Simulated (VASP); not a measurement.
# HoFe2B2 (P1) in VASP: single point with PBE

Aim: the single point of HoFe2B2 with PBE.

Program: VASP 6.6.1. These are calculated values, not measurements. Logs are shortened: lines on timing, memory, paths and dates and some standing lists are left out, and cuts for length are marked.

### Step 1. The cell of the first run

The typed cell holds 5 atoms: a = 3.549 Å, b = 3.467 Å, c = 5.405 Å, α = 71.44°, β = 67.85°, γ = 87.08°.

### Step 2. Single point, PBE

Input file POSCAR:

```
HoFe2B2
1.0
    0.0896320000      3.5469360000     -0.0661620000
    3.4654470000      0.0896320000      0.0389080000
    1.7255540000      1.9066840000     -4.7540290000
B Fe Ho
2 2 1
Direct
    0.3708280000      0.3924830000      0.2458960000
    0.6223260000      0.5713100000      0.7636970000
    0.7791830000      0.2172520000      0.5006800000
    0.2549770000      0.7078580000      0.5156150000
    0.0245560000      0.9930620000      0.9721370000
```

Input file INCAR.step1:

```
SYSTEM = HoFe2B2
PREC     = Accurate       ! precision mode
ENCUT    = 520            ! plane-wave cutoff, eV
EDIFF    = 1E-7           ! SCF threshold, eV
ISMEAR   = -1             ! smearing method
SIGMA    = 0.1            ! smearing width, eV
LREAL    = .FALSE.        ! projectors in reciprocal space
LASPH    = .TRUE.         ! aspherical terms in the spheres
NELM     = 100            ! most SCF steps
ALGO     = Normal         ! electronic algorithm
ISIF     = 2              ! what is computed and relaxed
LWAVE    = .FALSE.        ! write WAVECAR
LCHARG   = .TRUE.         ! write CHGCAR
LMAXMIX  = 6              ! l up to which the mixer works
GGA      = PE             ! functional
NBANDS   = 30             ! bands
```

Input file KPOINTS.step1:

```
Automatic mesh
0
Gamma
  6 6 4
  0 0.5 0
```

Input file INCAR.step2:

```
SYSTEM = HoFe2B2
PREC     = Accurate       ! precision mode
ENCUT    = 520            ! plane-wave cutoff, eV
EDIFF    = 1E-7           ! SCF threshold, eV
ISMEAR   = -5             ! smearing method
SIGMA    = 0.1            ! smearing width, eV
LREAL    = .FALSE.        ! projectors in reciprocal space
LASPH    = .TRUE.         ! aspherical terms in the spheres
NELM     = 100            ! most SCF steps
ALGO     = Normal         ! electronic algorithm
ISIF     = 2              ! what is computed and relaxed
LWAVE    = .FALSE.        ! write WAVECAR
LCHARG   = .FALSE.        ! write CHGCAR
LMAXMIX  = 6              ! l up to which the mixer works
GGA      = PE             ! functional
LORBIT   = 10             ! projections on sites
NBANDS   = 30             ! bands
NEDOS    = 1001           ! points of the DOS
ICHARG   = 11             ! starting density
```

Input file KPOINTS.step2:

```
regular mesh
0
G
  9 9 6
  0 0 0
```

Potentials or basis: VASP PAW PBE potentials, release 64 (B, Fe, Ho).

Command:

```bash
$ cat potpaw_PBE.64/B/POTCAR potpaw_PBE.64/Fe/POTCAR potpaw_PBE.64/Ho/POTCAR > POTCAR
$ cp INCAR.step1 INCAR
$ cp KPOINTS.step1 KPOINTS
$ mpirun -np 1 vasp_std > vasp.out
$ cp INCAR.step2 INCAR
$ cp KPOINTS.step2 KPOINTS
$ mpirun -np 1 vasp_std > vasp.out
```

OUTCAR:

```text
SYSTEM = HoFe2B2
   PREC = Accurate
   ENCUT = 520
   EDIFF = 1E-7
   ISMEAR = -5
   LREAL = .FALSE.
   LASPH = .TRUE.
   NELM = 100
   ISIF = 2
   GGA = PE
   LORBIT = 10
   ICHARG = 11

 ion  position               nearest neighbor table
   1  0.371  0.392  0.246-   4 2.00   3 2.02   3 2.29   4 2.32   5 2.68   5 2.80   5 2.81   5 2.91

   2  0.622  0.571  0.764-   3 2.07   4 2.12   4 2.14   3 2.20   5 2.61   5 2.61   5 2.64   5 2.81

   3  0.779  0.217  0.501-   1 2.02   2 2.07   2 2.20   1 2.29   4 2.38   4 2.45   4 2.50   4 2.59
                             5 2.84   5 2.86   5 3.00   5 3.10
   4  0.255  0.708  0.516-   1 2.00   2 2.12   2 2.14   1 2.32   3 2.38   3 2.45   3 2.50   3 2.59
                             5 2.77   5 2.77   5 3.07   5 3.19
   5  0.025  0.993  0.972-   2 2.61   2 2.61   2 2.64   1 2.68   4 2.77   4 2.77   1 2.80   1 2.81
                             2 2.81   3 2.84   3 2.86   1 2.91   3 3.00   4 3.07   3 3.10   4 3.19

  LATTYP: Found a triclinic cell.
 ALAT       =     3.4668242871
 B/A-ratio  =     1.3941377329
 C/A-ratio  =     1.5448038988
 COS(alpha) =     0.0267357169
 COS(beta)  =     0.3597326888
 COS(gamma) =     0.6799318113

  Lattice vectors:

 A1 = (  -3.4654470000,  -0.0896320000,  -0.0389080000)
 A2 = (  -3.3758150000,   3.4573040000,  -0.1050700000)
 A3 = (  -1.8295250000,  -1.7298840000,  -4.7267750000)

Analysis of symmetry for initial positions (statically):
=====================================================================
 Subroutine PRICEL returns:
 Original cell was already a primitive cell.

 Routine SETGRP: Setting up the symmetry group for a
 triclinic supercell.

 Subroutine GETGRP returns: Found  1 space group operations
 (whereof  1 operations were pure point group operations)
 out of a pool of  2 trial point group operations.

The static configuration has the point symmetry C_1 .

Analysis of symmetry for dynamics (positions and initial velocities):
=====================================================================
 Subroutine PRICEL returns:
 Original cell was already a primitive cell.

 Routine SETGRP: Setting up the symmetry group for a
 triclinic supercell.

 Subroutine GETGRP returns: Found  1 space group operations
 (whereof  1 operations were pure point group operations)
 out of a pool of  2 trial point group operations.

The dynamic configuration has the point symmetry C_1 .

 Subroutine INISYM returns: Found  1 space group operations
 (whereof  1 operations are pure point group operations),
 and found     1 'primitive' translations

----------------------------------------------------------------------------------------

                                     Primitive cell

  volume of cell :      58.2015

  direct lattice vectors                    reciprocal lattice vectors
     0.089632000  3.546936000 -0.066162000    -0.008595964  0.284218802  0.110870725
     3.465447000  0.089632000  0.038908000     0.287553992 -0.005359772  0.102222883
     1.725554000  1.906684000 -4.754029000     0.002473034 -0.003999349 -0.211054274

  length of vectors
     3.548685150  3.466824287  5.404976616     0.305199174  0.305230312  0.211106649

  position of ions in fractional coordinates (direct lattice)
     0.370828000  0.392483000  0.245896000
     0.622326000  0.571310000  0.763697000
     0.779183000  0.217252000  0.500680000
     0.254977000  0.707858000  0.515615000
     0.024556000  0.993062000  0.972137000

  ion indices of the primitive-cell ions
   primitive index   ion index
                 1           1
                 2           2
                 3           3
                 4           4
                 5           5

----------------------------------------------------------------------------------------

 KPOINTS: regular mesh

Automatic generation of k-mesh.
 Grid dimensions read from file:
 generate k-points for:    9    9    6

 Generating k-lattice:

  Cartesian coordinates                     Fractional coordinates (reciprocal lattice)
    -0.000955107  0.031579867  0.012318969     0.111111111  0.000000000  0.000000000
     0.031950444 -0.000595530  0.011358098     0.000000000  0.111111111  0.000000000
     0.000412172 -0.000666558 -0.035175712     0.000000000 -0.000000000  0.166666667

  Length of vectors
     0.033911019  0.033914479  0.035184442

  Shift w.r.t. Gamma in fractional coordinates (k-lattice)
     0.000000000  0.000000000  0.000000000

 TETIRR: Found   1456 inequivalent tetrahedra from     2916

 Subroutine IBZKPT returns following result:
 ===========================================

 Found    244 irreducible k-points:

 Following reciprocal coordinates:
            Coordinates               Weight
  0.000000  0.000000  0.000000      1.000000
  0.111111  0.000000 -0.000000      2.000000
  0.222222 -0.000000 -0.000000      2.000000
  0.333333  0.000000  0.000000      2.000000
  0.444444 -0.000000 -0.000000      2.000000
  0.000000  0.111111 -0.000000      2.000000
[... 16 lines left out ...]
 -0.111111  0.222222 -0.000000      2.000000
  0.000000  0.333333  0.000000      2.000000
 [... further k-points ...]
   k-points           NKPTS =    244   k-points in BZ     NKDIM =    244   number of bands    NBANDS=     30
   number of dos      NEDOS =   1001   number of ions     NIONS =      5
   total plane-waves  NPLWV =  31360
   dimension x,y,z NGX =    28 NGY =   28 NGZ =   40
   dimension x,y,z NGXF=    56 NGYF=   56 NGZF=   80
   ions per type =               2   2   1
   NGX,Y,Z   is equivalent  to a cutoff of  13.12, 13.43, 12.30 a.u.
   NGXF,Y,Z  is equivalent  to a cutoff of  26.23, 26.85, 24.61 a.u.
 SYSTEM =  HoFe2B2
   PREC   = accura    normal or accurate (medium, high low for compatibility)
   ISTART =      0    job   : 0-new  1-cont  2-samecut
   ICHARG =     11    charge: 1-file 2-atom 10-const
   ISPIN  =      1    spin polarized calculation?
   LNONCOLLINEAR =      F non collinear calculations
   LSORBIT =      F    spin-orbit coupling
   LASPH  =      T    aspherical Exc in radial PAW
   ENCUT  =  520.0 eV  38.22 Ry    6.18 a.u.   6.60  6.45 10.05*2*pi/ulx,y,z
   NELM   =    100;   NELMIN=  2; NELMDL=  0     # of ELM steps
   EDIFF  = 0.1E-06   stopping-criterion for ELM
   LREAL  =      F    real-space projection
   EDIFFG = 0.1E-05   stopping-criterion for IOM
   NSW    =      0    number of steps for IOM
   IBRION =     -1    ionic relax: 0-MD 1-quasi-New 2-CG
   NFREE  =      0    steps in history (QN), initial steepest desc. (CG)
   ISIF   =      2    stress and relaxation
   ISYM   =      2    0-nonsym 1-usesym 2-fastsym
   POTIM  = 0.5000    time-step for ionic-motion
   TEBEG  =    0.0;   TEEND  =   0.0 temperature during run
   PSTRESS=    0.0 pullay stress
   NELECT =      43.0000    total number of electrons
   NUPDOWN=      -1.0000    fix difference up-down
   EMIN   =  10.00;   EMAX   =-10.00  energy-range for DOS
   EFERMI =   0.00;   METHOD = LEGACY
   ISMEAR =    -5;   SIGMA  =   0.10  broadening in eV -4-tet -1-fermi 0-gaus
   EFERMI_NEDOS =   21; number of points for ismear=-14 and -15
   IALGO  =     38    algorithm
   IMIX   =      4    mixing-type and parameters
     AMIX     =   0.40;   BMIX     =  1.00
     AMIX_MAG =   1.60;   BMIX_MAG =  1.00
  volume/ion in A,a.u.               =      11.64        78.55
  Fermi-wavevector in a.u.,A,eV,Ry     =   1.479970  2.796737 29.800979  2.190310
  Thomas-Fermi vector in A             =   2.594062
   LORBIT       =     10    0 simple, 1 ext, 2 COOP (PROOUT), +10 PAW based schemes
   GGA     = PE    functional components
   LHFCALC =     F    Hartree Fock is set to
   AEXX    =    0.0000 exact exchange contribution
   IVDW    =     0    specifies the selected vdW correction
   LEPSILON=     F    determine dielectric tensor
   LRPA    =     F    only Hartree local field effects (RPA)
 non-spin polarized calculation
 Fermi weights with tetrahedron method with Bloechl corrections
  energy-cutoff  :      520.00
  volume of cell :       58.20
 maximum number of plane-waves:      1593

 number of electron      42.9999993 magnetization

 Free energy of the ion-electron system (eV)
  ---------------------------------------------------
  ext. energy  EPLUGINS =         0.00000000
  ---------------------------------------------------
  free energy    TOTEN  =       -34.83540951 eV

  energy without entropy =      -34.83540951  energy(sigma->0) =      -34.83540951

 E-fermi :   4.8635     XC(G=0): -12.4780

 val. band max:        4.8769183379   @ k =   0.0000   0.0000   0.0000
 cond. band min:       4.8525812058   @ k =   0.3333  -0.4444   0.1667
 fundamental gap:     -0.0243371321
 Fermi energy:         4.8634565256

 k-point     1 :       0.0000    0.0000    0.0000
  band No.  band energies     occupation
      1     -41.0158      2.00000
      2     -16.3666      2.00000
      3     -16.1570      2.00000
      4     -16.0933      2.00000
      5      -4.9185      2.00000
      6      -1.0718      2.00000
[... 22 lines left out ...]
     29       9.1170      0.00000
     30      11.0565      0.00000

 k-point     2 :       0.1111    0.0000   -0.0000
  band No.  band energies     occupation
      1     -41.0135      2.00000
      2     -16.3623      2.00000
      3     -16.2083      2.00000
      4     -16.0945      2.00000
      5      -4.7183      2.00000
      6      -1.1544      2.00000
[... 718 lines left out ...]
 k-point    24 :       0.0000    0.3333    0.0000
  band No.  band energies     occupation
      1     -40.9964      2.00000
      2     -16.5386      2.00000
      3     -16.3233      2.00000
      4     -16.0929      2.00000
      5      -3.3710      2.00000
      6      -1.3745      2.00000
[... 22 lines left out ...]
     29       9.8434      0.00000
     30      10.6814      0.00000

 [... further k-points ...]

------------------------ aborting loop because EDIFF is reached ----------------------------------------

  FORCE on cell =-STRESS in cart. coord.  units (eV):
  Direction    XX          YY          ZZ          XY          YZ          ZX
  --------------------------------------------------------------------------------------
  -------------------------------------------------------------------------------------
  Total      -23.1015978    -22.4132161    -19.7377296     -2.6198030      2.0273139     -1.4016223
  in kB     -635.9428481   -616.9930155   -543.3419845    -72.1181712     55.8080786    -38.5839842
  external PRESSURE =    -598.7592827 kB  Pullay stress =       0.0000000 kB

 VOLUME and BASIS-vectors are now :
 -----------------------------------------------------------------------------
  energy-cutoff  :      520.00
  volume of cell :       58.20
      direct lattice vectors                 reciprocal lattice vectors
     0.089632000  3.546936000 -0.066162000    -0.008595964  0.284218802  0.110870725
     3.465447000  0.089632000  0.038908000     0.287553992 -0.005359772  0.102222883
     1.725554000  1.906684000 -4.754029000     0.002473034 -0.003999349 -0.211054274

 POSITION                                       TOTAL-FORCE (eV/Angst)
 -----------------------------------------------------------------------------------
      1.81767      1.81933     -1.17826        -1.224037      0.792144      0.190273
      3.35343      3.71469     -3.64958         0.688352      0.152928      0.439951
      1.68667      3.73782     -2.42335        -0.277612     -0.825403      0.163438
      3.36562      1.95095     -2.44058         0.849534      0.109270      0.730007
      5.12108      2.02967     -4.58455        -0.036237     -0.228938     -1.523669
 -----------------------------------------------------------------------------------
    total drift:                               -0.019489     -0.010304     -0.407661

  FREE ENERGIE OF THE ION-ELECTRON SYSTEM (eV)
  ---------------------------------------------------
  free  energy   TOTEN  =       -34.8354095052 eV

  energy  without entropy=      -34.8354095052  energy(sigma->0) =      -34.83540951

 total charge

# of ion       s       p       d       f       tot
--------------------------------------------------
    1        0.709   1.015   0.000   0.000   1.724
    2        0.710   1.058   0.000   0.000   1.768
    3        0.502   0.609   6.200   0.000   7.311
    4        0.507   0.613   6.206   0.000   7.326
    5        2.079   5.778   0.508  10.750  19.116
--------------------------------------------------
tot          4.506   9.074  12.914  10.750  37.244
```

Run time: 20 min. Hardware: 1 thread of AMD EPYC 7R43 (Zen 3), shared host; peak memory 0.52 GiB.

Results:

- Valence electrons inside the program's atomic spheres: B 1.72, 1.77; Fe 7.31, 7.33; Ho 19.12

Levels at points of the mesh, in eV from the Fermi level:
| k point | band 19 | band 20 | band 21 | band 22 | band 23 | band 24 | band 25 | band 26 |
| --- | --- | --- | --- | --- | --- | --- | --- | --- |
| (0.00, 0.00, 0.00) | 0.01 | 0.02 | 0.03 | 0.24 | 0.40 | 0.63 | 0.76 | 1.15 |
| (0.00, 0.00, 0.50) | -0.07 | 0.00 | 0.07 | 0.59 | 0.84 | 1.36 | 1.40 | 1.68 |

Caveat: spin-orbit coupling is left out, which moves the levels of the heavy elements; the run has no spin polarisation; semilocal functionals describe open f shells poorly, which spoils levels, moments and volumes.
